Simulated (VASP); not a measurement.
Consider the following.

```
Sn23O48
1.0
    9.64982     0.00000     0.00000
    0.00000     9.64982     0.00000
    0.00000     0.00000     9.71431
Sn O
23 48
Direct
  0.00000   0.00000   0.00000
  0.25000   0.25000   0.16667
  0.00000   0.00000   0.33333
  0.25000   0.25000   0.50000
  0.00000   0.00000   0.66667
  0.25000   0.25000   0.83333
  0.00000   0.50000   0.00000
  0.25000   0.75000   0.16667
  0.00000   0.50000   0.33333
  0.25000   0.75000   0.50000
  0.00000   0.50000   0.66667
  0.25000   0.75000   0.83333
  0.50000   0.00000   0.00000
  0.75000   0.25000   0.16667
  0.50000   0.00000   0.33333
  0.75000   0.25000   0.50000
  0.50000   0.00000   0.66667
  0.75000   0.25000   0.83333
  0.50400   0.49623   0.99848
  0.75000   0.75000   0.16667
  0.75000   0.75000   0.50000
  0.50282   0.50450   0.66909
  0.75000   0.75000   0.83333
  0.15350   0.15350   0.00000
  0.40350   0.09650   0.16667
  0.09650   0.40350   0.16667
  0.34650   0.34650   0.00000
  0.15350   0.15350   0.33333
  0.40350   0.09650   0.50000
  0.09650   0.40350   0.50000
  0.34991   0.34411   0.32987
  0.15350   0.15350   0.66667
  0.40350   0.09650   0.83333
  0.09650   0.40350   0.83333
  0.34650   0.34650   0.66667
  0.15350   0.65350   0.00000
  0.40094   0.60027   0.16859
  0.09650   0.90350   0.16667
  0.34650   0.84650   0.00000
  0.15350   0.65350   0.33333
  0.40824   0.59952   0.49981
  0.09650   0.90350   0.50000
  0.34650   0.84650   0.33333
  0.15350   0.65350   0.66667
  0.40350   0.59650   0.83333
  0.09650   0.90350   0.83333
  0.34650   0.84650   0.66667
  0.65350   0.15350   0.00000
  0.90350   0.09650   0.16667
  0.60100   0.40300   0.16554
  0.84650   0.34650   0.00000
  0.65350   0.15350   0.33333
  0.90350   0.09650   0.50000
  0.59648   0.40143   0.50228
  0.84650   0.34650   0.33333
  0.65350   0.15350   0.66667
  0.90350   0.09650   0.83333
  0.59650   0.40350   0.83333
  0.84650   0.34650   0.66667
  0.65350   0.65350   0.00000
  0.90350   0.59650   0.16667
  0.59650   0.90350   0.16667
  0.84650   0.84650   0.00000
  0.65125   0.65301   0.33052
  0.90350   0.59650   0.50000
  0.59650   0.90350   0.50000
  0.84650   0.84650   0.33333
  0.65350   0.65350   0.66667
  0.90350   0.59650   0.83333
  0.59650   0.90350   0.83333
  0.84650   0.84650   0.66667
```
Cell charge -1.

Computed with PBE GGA, VASP's PBE PAW potentials (set 64) (plane waves; VASP 6.6.1). Numerical set-up: PREC = Normal, LREAL = Auto, ISYM = 0, NELECT = 381.0, EDIFF = 1E-5, 400 eV cut-off, 1×1×1 Γ-centred mesh, Gaussian smearing of 0.050 eV, potentials Sn O. Starting moments (MAGMOM): 71*0.0141. The cell's moment is fixed (NUPDOWN = 1).

The cell is charged, with a uniform compensating background. The supercell is sampled at Γ alone, which is coarse: total energies, pressure and levels can be off, energies of defects by several tenths of an eV.

Task: The ions are relaxed. What does this cell relax into?

Result: 
```
Sn23O48
1.0
    9.64982     0.00000     0.00000
    0.00000     9.64982     0.00000
    0.00000     0.00000     9.71431
Sn O
23 48
Direct
  0.99983   0.00027   0.99981
  0.25182   0.25146   0.16911
  0.99984   0.00029   0.33325
  0.25189   0.25153   0.49807
  0.00027   0.99974   0.66626
  0.24971   0.24970   0.83342
  0.00018   0.49974   0.99983
  0.25040   0.75004   0.16608
  0.00018   0.49970   0.33317
  0.25085   0.74881   0.49917
  0.00013   0.50001   0.66660
  0.25145   0.74846   0.83309
  0.50026   0.99999   0.99970
  0.74877   0.25115   0.16632
  0.50040   0.99978   0.33317
  0.74945   0.25079   0.49919
  0.50012   0.00007   0.66647
  0.74918   0.25100   0.83308
  0.50079   0.49945   0.00552
  0.74877   0.74815   0.16916
  0.74824   0.74804   0.49795
  0.50022   0.50003   0.66376
  0.75056   0.75056   0.83344
  0.15351   0.15348   0.00104
  0.40335   0.09587   0.16623
  0.09627   0.40308   0.16625
  0.34573   0.34619   0.99967
  0.15011   0.15015   0.33346
  0.40303   0.09553   0.50012
  0.09629   0.40325   0.50030
  0.34396   0.34493   0.33384
  0.15354   0.15310   0.66567
  0.40334   0.09706   0.83315
  0.09733   0.40343   0.83312
  0.34582   0.34582   0.66780
  0.14971   0.65525   0.99816
  0.39782   0.60148   0.15708
  0.09713   0.90292   0.16517
  0.34466   0.85074   0.99785
  0.15035   0.65538   0.33272
  0.40172   0.60463   0.51254
  0.09754   0.90255   0.50082
  0.34410   0.85040   0.33275
  0.14994   0.65519   0.66784
  0.40408   0.59585   0.83401
  0.09702   0.90312   0.83320
  0.34508   0.84976   0.66773
  0.65586   0.14897   0.99779
  0.90260   0.09755   0.16523
  0.60350   0.39915   0.15576
  0.85129   0.34409   0.99790
  0.65607   0.14953   0.33311
  0.90286   0.09730   0.50119
  0.60082   0.39805   0.51162
  0.85076   0.34383   0.33317
  0.65492   0.15034   0.66764
  0.90339   0.09664   0.83279
  0.59648   0.40351   0.83355
  0.85032   0.34485   0.66773
  0.65381   0.65473   0.99955
  0.90462   0.59689   0.16617
  0.59699   0.90395   0.16615
  0.84671   0.84663   0.00109
  0.65506   0.65670   0.33357
  0.90456   0.59695   0.50012
  0.59733   0.90442   0.50038
  0.85014   0.84999   0.33349
  0.65494   0.65388   0.66806
  0.90315   0.59668   0.83344
  0.59682   0.90305   0.83293
  0.84690   0.84648   0.66559
```
Cell charge -1. The cell ends with 1.00 μB, on the first 30 sites 0.00 -0.01 0.00 -0.01 0.00 0.00 0.00 0.01 0.00 0.00 0.00 0.00 0.00 0.00 0.00 0.00 0.00 0.00 0.01 0.00 0.00 -0.01 0.00 0.00 0.01 0.01 -0.02 0.01 0.00 0.01 μB.

Task: How much energy does the relaxation gain?

Result: The energy (σ→0) changes by -9.6 meV/atom, in 18 ionic steps.

The cell is a supercell with a defect, built from SnO2 (rutile): vac_Sn, charge -1.
